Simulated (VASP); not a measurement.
```
CdCl2
1.0
    3.94662     0.00000     0.00000
    0.00000     3.94662     0.00000
    0.00000     0.00000     4.94575
Cd Cl
1 2
Direct
  0.50000   0.50000   0.50000
  0.00000   0.50000   0.20851
  0.50000   0.00000   0.79149
```

All values below come from LDA (Ceperley-Alder, Perdew-Zunger), VASP's LDA PAW potentials (set 64) (plane waves; VASP). Numerical set-up: 400 eV cut-off, 6×6×5 Γ-centred mesh, tetrahedra with Blöchl corrections, potentials Cd Cl.

The cores are frozen, which limits the accuracy of field gradients.

### Question
Give the principal components of the electric field gradient (V/Å²) and the asymmetry η at each nucleus.

### Answer

```json
[
 {"atom": "Cd1", "Vxx": "-4.2", "Vyy": "-4.2", "Vzz": "8.3", "η": "0.00"},
 {"atom": "Cl2", "Vxx": "108.9", "Vyy": "23.3", "Vzz": "-132.2", "η": "0.65"},
 {"atom": "Cl3", "Vxx": "108.9", "Vyy": "23.3", "Vzz": "-132.2", "η": "0.65"}
]
```

The structure comes from a computed database's CdCl2 entry (P-4m2); how it stands against other phases isn't given here. It was relaxed first, which changed the volume by -13 %.
